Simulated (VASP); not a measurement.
# KLi: screened Coulomb integrals of an active space by constrained RPA, by bond length

KLi, molecule in box, 2 atoms in the cell. PBE, constrained RPA for the effective Coulomb interaction; PAW potentials Li_GW, K_sv_GW (PBE set).

| Bond length | Empty bands asked for | Screened Coulomb integral, mean over all pairs of target states (eV) | Bare Coulomb integral, mean over all pairs (eV) | Screened exchange between different states, mean (eV) | Bare exchange between different states, mean (eV) |
|---|---|---|---|---|---|
| 2.943 Å, 0.90 times the bond of the free molecule (measured, or relaxed with PBE0-D4) | 210 | 4.47 | 5.21 | 0.75 | 0.85 |
| 3.107 Å, 0.95 times the bond of the free molecule (measured, or relaxed with PBE0-D4) | 214 | 4.42 | 5.15 | 0.76 | 0.86 |
| 3.270 Å, 1.00 times the bond of the free molecule (measured, or relaxed with PBE0-D4) | 217 | 4.37 | 5.09 | 0.78 | 0.88 |
| 3.434 Å, 1.05 times the bond of the free molecule (measured, or relaxed with PBE0-D4) | 220 | 4.33 | 5.03 | 0.81 | 0.91 |
| 3.597 Å, 1.10 times the bond of the free molecule (measured, or relaxed with PBE0-D4) | 223 | 4.28 | 4.97 | 0.84 | 0.94 |
| 3.924 Å, 1.20 times the bond of the free molecule (measured, or relaxed with PBE0-D4) | 229 | 4.19 | 4.85 | 0.91 | 1.02 |
| 4.251 Å, 1.30 times the bond of the free molecule (measured, or relaxed with PBE0-D4) | 236 | 4.10 | 4.74 | 0.98 | 1.10 |

## Input of the first row

INCAR.step1:
```
SYSTEM = KLi
ENCUT    = 350            ! plane-wave cutoff, eV
PREC     = Accurate       ! precision mode
ISMEAR   = -1             ! smearing method
SIGMA    = 0.02           ! smearing width, eV
LASPH    = .TRUE.         ! aspherical terms in the spheres
EDIFF    = 1E-7           ! SCF threshold, eV
GGA      = PE             ! functional
ALGO     = Normal         ! electronic algorithm
NELM     = 150            ! most SCF steps
LWAVE    = .TRUE.         ! write WAVECAR
LCHARG   = .FALSE.        ! write CHGCAR
```

INCAR.step2, as INCAR.step1 but for:
```
- NELM = 150
+ NELM = 40
+ NELMIN = 12
+ NBANDS = 215
+ LOPTICS = .TRUE.
```

INCAR.step3:
```
SYSTEM = KLi
ENCUT    = 350            ! plane-wave cutoff, eV
PREC     = Accurate       ! precision mode
ISMEAR   = -1             ! smearing method
SIGMA    = 0.02           ! smearing width, eV
LASPH    = .TRUE.         ! aspherical terms in the spheres
GGA      = PE             ! functional
ALGO     = CRPA           ! electronic algorithm
NBANDS   = 216            ! bands
ENCUTGW  = 80             ! cutoff of the response function
PRECFOCK = Fast         
LOCALIZED_BASIS= BLOCH        
LWAVE    = .FALSE.        ! write WAVECAR
LCHARG   = .FALSE.        ! write CHGCAR
NCRPA_BANDS= 5 6          
NTARGET_STATES= 5 6           
```

KPOINTS:
```
k-points
0
Gamma
  1 1 1
```

POSCAR:
```
KLi
1.0
    8.0000000000      0.0000000000      0.0000000000
    0.0000000000      8.0000000000      0.0000000000
    0.0000000000      0.0000000000     10.9400000000
Li K
1 1
Direct
    0.5000000000      0.5000000000      0.3654936000
    0.5000000000      0.5000000000      0.6345064000
```

Commands (each step's output is kept before the next begins):
```
cat potpaw_PBE.64/Li_GW/POTCAR potpaw_PBE.64/K_sv_GW/POTCAR > POTCAR
cp INCAR.step1 INCAR
mpirun -np 4 vasp_std > vasp.out
cp INCAR.step2 INCAR
mpirun -np 4 vasp_std > vasp.out
cp INCAR.step3 INCAR
mpirun -np 4 vasp_std > vasp.out
```

VASP 6.6.1 took 41 s on 4 cores (Intel Xeon Platinum 8259CL @ 2.50GHz (Skylake/Cascade Lake)), a shared host.
